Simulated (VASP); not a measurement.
# LaS (Pm-3m) in VASP: further runs, part 3 of 3

VASP 6.6.1. The steps go on from the part before.

## Step 4: Single point, PBEsol

File INCAR:

```
SYSTEM = LaS
ALGO     = Normal         ! electronic algorithm
EDIFF    = 1E-6           ! SCF threshold, eV
ENCUT    = 520            ! plane-wave cutoff, eV
GGA      = PS             ! functional
ISIF     = 2              ! what is computed and relaxed
ISMEAR   = 0              ! smearing method
LASPH    = .TRUE.         ! aspherical terms in the spheres
LCHARG   = .FALSE.        ! write CHGCAR
LREAL    = .FALSE.        ! projectors in reciprocal space
LWAVE    = .FALSE.        ! write WAVECAR
NBANDS   = 16             ! bands
NELM     = 100            ! most SCF steps
PREC     = Accurate       ! precision mode
SIGMA    = 0.1            ! smearing width, eV
```

File KPOINTS:

```
k-points
0
G
  18 18 18
  0 0 0
```

File POSCAR:

```
LaS
1.0
    3.2750806748      0.0000000000      0.0000000000
    0.0000000000      3.2750806748      0.0000000000
    0.0000000000      0.0000000000      3.2750806748
La S
1 1
Direct
    0.0000000000      0.0000000000      0.0000000000
    0.5000000000      0.5000000000      0.5000000000
```

Potentials or basis: VASP PAW PBE potentials, release 64 (La, S).

Run with:

```console
cat potpaw_PBE.64/La/POTCAR potpaw_PBE.64/S/POTCAR > POTCAR
mpirun -np 1 vasp_std > vasp.out
```

OUTCAR:

```text
SYSTEM = LaS
   EDIFF = 1E-6
   ENCUT = 520
   GGA = PS
   ISIF = 2
   ISMEAR = 0
   LASPH = .TRUE.
   LREAL = .FALSE.
   NELM = 100
   PREC = Accurate

 ion  position               nearest neighbor table
   1  0.000  0.000  0.000-   2 2.84   2 2.84   2 2.84   2 2.84   2 2.84   2 2.84   2 2.84   2 2.84

   2  0.500  0.500  0.500-   1 2.84   1 2.84   1 2.84   1 2.84   1 2.84   1 2.84   1 2.84   1 2.84

  LATTYP: Found a simple cubic cell.
 ALAT       =     3.2750806748

  Lattice vectors:

 A1 = (   3.2750806748,   0.0000000000,   0.0000000000)
 A2 = (   0.0000000000,   3.2750806748,   0.0000000000)
 A3 = (   0.0000000000,   0.0000000000,   3.2750806748)

Analysis of symmetry for initial positions (statically):
=====================================================================
 Subroutine PRICEL returns:
 Original cell was already a primitive cell.

 Routine SETGRP: Setting up the symmetry group for a
 simple cubic supercell.

 Subroutine GETGRP returns: Found 48 space group operations
 (whereof 48 operations were pure point group operations)
 out of a pool of 48 trial point group operations.

The static configuration has the point symmetry O_h .

Analysis of symmetry for dynamics (positions and initial velocities):
[... 160 lines left out ...]

 val. band max:       13.2720552050   @ k =   0.4444   0.1667   0.1111
 cond. band min:      13.2747897581   @ k =   0.4444   0.2222   0.0000
 fundamental gap:      0.0027345531
 Fermi energy:        13.2741848863

 k-point     1 :       0.0000    0.0000    0.0000
  band No.  band energies     occupation
      1     -19.6698      2.00000
      2      -2.5048      2.00000
      3      -2.5048      2.00000
      4      -2.5048      2.00000
      5      -1.5187      2.00000
      6      10.5978      2.00000
[... 433 lines left out ...]
      3      -2.6367      2.00000
      4      -2.1755      2.00000
      5       0.8517      2.00000
      6       7.4626      2.00000
[... 8 lines left out ...]
     15      16.3401      0.00000
     16      16.4636      0.00000

 [... further k-points ...]

------------------------ aborting loop because EDIFF is reached ----------------------------------------

  FORCE on cell =-STRESS in cart. coord.  units (eV):
  Direction    XX          YY          ZZ          XY          YZ          ZX
  --------------------------------------------------------------------------------------
  -------------------------------------------------------------------------------------
  Total        6.5711559      6.5711559      6.5711559      0.0000000      0.0000000     -0.0000000
  in kB      299.6997284    299.6997284    299.6997284      0.0000000      0.0000000     -0.0000000
  external PRESSURE =     299.6997284 kB  Pullay stress =       0.0000000 kB

 VOLUME and BASIS-vectors are now :
 -----------------------------------------------------------------------------
  energy-cutoff  :      520.00
  volume of cell :       35.13
      direct lattice vectors                 reciprocal lattice vectors
     3.275080675  0.000000000  0.000000000     0.305335990  0.000000000  0.000000000
     0.000000000  3.275080675  0.000000000     0.000000000  0.305335990  0.000000000
     0.000000000  0.000000000  3.275080675     0.000000000  0.000000000  0.305335990

 POSITION                                       TOTAL-FORCE (eV/Angst)
 -----------------------------------------------------------------------------------
      0.00000      0.00000      0.00000         0.000000      0.000000      0.000000
      1.63754      1.63754      1.63754         0.000000      0.000000      0.000000
 -----------------------------------------------------------------------------------
    total drift:                               -0.000000      0.000000     -0.000000

  FREE ENERGIE OF THE ION-ELECTRON SYSTEM (eV)
  ---------------------------------------------------
  free  energy   TOTEN  =       -12.9825749254 eV

  energy  without entropy=      -12.9758489296  energy(sigma->0) =      -12.97921193
```

OSZICAR:

```text
N       E                     dE             d eps       ncg     rms          rms(c)
DAV:   1     0.119787019088E+03    0.11979E+03   -0.62001E+03  7688   0.152E+03
DAV:   2    -0.133657833739E+00   -0.11992E+03   -0.10353E+03  8080   0.226E+02
DAV:   3    -0.123899585836E+02   -0.12256E+02   -0.11755E+02  9984   0.889E+01
DAV:   4    -0.130449185297E+02   -0.65496E+00   -0.64753E+00 11728   0.178E+01
DAV:   5    -0.130683191327E+02   -0.23401E-01   -0.23383E-01  9704   0.292E+00    0.788E+00
DAV:   6    -0.130085129077E+02    0.59806E-01   -0.66469E-02 11640   0.159E+00    0.482E+00
DAV:   7    -0.129817409565E+02    0.26772E-01   -0.23897E-02  8760   0.125E+00    0.370E-01
DAV:   8    -0.129820389587E+02   -0.29800E-03   -0.27119E-03 11568   0.415E-01    0.119E-01
DAV:   9    -0.129823214440E+02   -0.28249E-03   -0.98962E-04  9144   0.219E-01    0.980E-02
DAV:  10    -0.129824889739E+02   -0.16753E-03   -0.60190E-04 11416   0.145E-01    0.376E-02
DAV:  11    -0.129825649017E+02   -0.75928E-04   -0.45235E-04  9288   0.135E-01    0.151E-02
DAV:  12    -0.129825704096E+02   -0.55079E-05   -0.54384E-05 13520   0.659E-02    0.142E-02
DAV:  13    -0.129825721342E+02   -0.17246E-05   -0.60582E-06  9544   0.187E-02    0.809E-03
DAV:  14    -0.129825748528E+02   -0.27186E-05   -0.32786E-05 10416   0.353E-02    0.200E-03
DAV:  15    -0.129825749254E+02   -0.72664E-07   -0.15847E-06  7280   0.775E-03
   1 F= -.12982575E+02 E0= -.12979212E+02  d E =-.672600E-02
```

stdout:

```text
POSCAR found type information on POSCAR LaS
 POSCAR found :  2 types and       2 ions
 scaLAPACK will be used
 -----------------------------------------------------------------------------
|                                                                             |
|                                                                             |
|     You enforced a specific xc type in the INCAR file but a different       |
|     I HOPE YOU KNOW WHAT YOU ARE DOING!                                     |
|                                                                             |
 -----------------------------------------------------------------------------

 LDA part: xc-table for (Slater+PW92), standard interpolation
 POSCAR, INCAR and KPOINTS ok, starting setup
 FFT: planning ... GRIDC
 FFT: planning ... GRID_SOFT
 FFT: planning ... GRID
 WAVECAR not read
 entering main loop
```

Wall time 34 s (1 thread of Intel Xeon 6975P-C (Granite Rapids), shared host); peak memory 0.26 GiB.

Results:

| Property | Result |
| --- | --- |
| Free energy | -12.9826 eV |
| Pressure | 30.0 GPa |
| Band gap on the k mesh | zero (an odd number of electrons rules out a gap without spin polarisation) |

Levels at points of the mesh, in eV from the Fermi level:
| k point | band 5 | band 6 | band 7 | band 8 | band 9 | band 10 | band 11 | band 12 |
| --- | --- | --- | --- | --- | --- | --- | --- | --- |
| (0.00, 0.00, 0.00) | -14.79 | -2.68 | -2.68 | -2.31 | -2.31 | -2.31 | 2.32 | 2.32 |
| (0.50, 0.00, 0.00) | -11.82 | -6.87 | -3.91 | -3.91 | -0.95 | 0.64 | 2.18 | 2.33 |
| (0.50, 0.50, 0.00) | -14.33 | -4.06 | -4.06 | -2.74 | -0.75 | 1.54 | 1.54 | 1.72 |
| (0.50, 0.50, 0.50) | -13.15 | -7.55 | -7.55 | -7.55 | 2.55 | 2.55 | 2.55 | 3.02 |

Caveat: the cell stands under pressure; the PAW data sets were made with another functional, which shifts forces and pressure a little; spin-orbit coupling is left out, which moves the levels of the heavy elements.

## Step 5: Relaxation of cell and atoms, PBEsol, target pressure 30 GPa, at which the enthalpy is minimised

File INCAR:

```
SYSTEM = LaS
PREC     = Accurate       ! precision mode
ENCUT    = 600            ! plane-wave cutoff, eV
EDIFF    = 1E-7           ! SCF threshold, eV
ISMEAR   = 0              ! smearing method
SIGMA    = 0.1            ! smearing width, eV
LREAL    = .False.        ! projectors in reciprocal space
LASPH    = .True.         ! aspherical terms in the spheres
NELM     = 100            ! most SCF steps
ALGO     = Normal         ! electronic algorithm
ISIF     = 3              ! what is computed and relaxed
LWAVE    = .False.        ! write WAVECAR
LCHARG   = .False.        ! write CHGCAR
GGA      = PS             ! functional
IBRION   = 2              ! ionic algorithm
NSW      = 100            ! ionic steps
EDIFFG   = -0.002         ! ionic threshold
PSTRESS  = 300.0
```

File KPOINTS:

```
Automatic mesh
0
Gamma
  18 18 18
  0 0 0
```

File POSCAR:

```
LaS
1.0
    3.2747343906      0.0000000000      0.0000000000
    0.0000000000      3.2747343906      0.0000000000
    0.0000000000      0.0000000000      3.2747343906
La S
1 1
Direct
    0.0000000000      0.0000000000      0.0000000000
    0.5000000000      0.5000000000      0.5000000000
```

Run with:

```console
cat potpaw_PBE.64/La/POTCAR potpaw_PBE.64/S/POTCAR > POTCAR
mpirun -np 1 vasp_std > vasp.out
```

Wall time 1.8 min (1 thread of Intel Xeon 6975P-C (Granite Rapids), shared host); peak memory 0.3 GiB.

Results (log left out):

```yaml
Free_energy: -12.9835 eV
Relaxed_volume: 17.57 Å³/atom
Relaxed_cell: a = 3.275 Å, b = 3.275 Å, c = 3.275 Å, α = 90.00°, β = 90.00°, γ = 90.00°
Space_group_after_relaxing_to_0.1_Å: Pm-3m (No. 221)
Energy_change_on_relaxing_the_run_minimises_the_enthalpy: -1.2 meV/atom
Ionic_steps: 3
Pressure_after_relaxing: 30.0 GPa
Band_gap_on_the_k_mesh: zero (an odd number of electrons rules out a gap without spin polarisation)
```

The path:
| step | energy change (eV) | largest force (eV/Å) | pressure (GPa) | volume (Å³) |
| --- | --- | --- | --- | --- |
| 1 | 0.0000 | 0.0000 | 30.06 | 35.12 |
| 2 | -0.0066 | 0.0000 | 29.86 | 35.15 |
| 3 | -0.0023 | 0.0000 | 30.00 | 35.13 |

Final structure:
```
La S
1.0
     3.27512    0.00000    0.00000
     0.00000    3.27512    0.00000
     0.00000    0.00000    3.27512
La S
1 1
Direct
  0.00000 0.00000 0.00000
  0.50000 0.50000 0.50000
```

Levels at points of the mesh, in eV from the Fermi level:
```tsv
k point	band 5	band 6	band 7	band 8	band 9	band 10	band 11	band 12
(0.00, 0.00, 0.00)	-14.79	-2.68	-2.68	-2.31	-2.31	-2.31	2.32	2.32
(0.50, 0.00, 0.00)	-11.82	-6.86	-3.91	-3.91	-0.95	0.64	2.18	2.33
(0.50, 0.50, 0.00)	-14.33	-4.06	-4.06	-2.74	-0.75	1.54	1.54	1.72
(0.50, 0.50, 0.50)	-13.15	-7.55	-7.55	-7.55	2.55	2.55	2.55	3.02
```

Caveat: the cell is relaxed towards a set pressure, so the run minimises the enthalpy, not the energy; the PAW data sets were made with another functional, which shifts forces and pressure a little; spin-orbit coupling is left out, which moves the levels of the heavy elements.

## Step 6: Overview

| task | cell | k mesh | cutoff (eV) | gap on the mesh (eV) | pressure (GPa) |
| --- | --- | --- | --- | --- | --- |
| single point | a = 3.275 Å, 2 atoms | 16 × 16 × 16 | 520 | none | 30.0 |
| relaxation of cell and atoms | relaxed to 30 GPa from a = 3.534 Å, 2 atoms | 16 × 16 × 16 | 600 | none | 30.0 |
| single point | a = 3.275 Å, 2 atoms | 18 × 18 × 18 | 520 | none | 30.0 |
| relaxation of cell and atoms | relaxed to 30 GPa from a = 3.275 Å, 2 atoms | 18 × 18 × 18 | 600 | none | 30.0 |

Alike in all rows: level PBEsol; potentials or basis VASP PAW PBE potentials, release 64 (La, S); no spin polarisation; smearing gaussian 0.1 eV.

Caveats: the PAW data sets were made with another functional, which shifts forces and pressure a little; spin-orbit coupling is left out, which moves the levels of the heavy elements; the cell stands under pressure (at least some runs); the cell is relaxed towards a set pressure, so the run minimises the enthalpy, not the energy (at least some runs); the volume moved by over 15 % at a fixed basis, so the end points are rough (at least some runs).

Absolute energies hang on the potentials; compare differences alone.
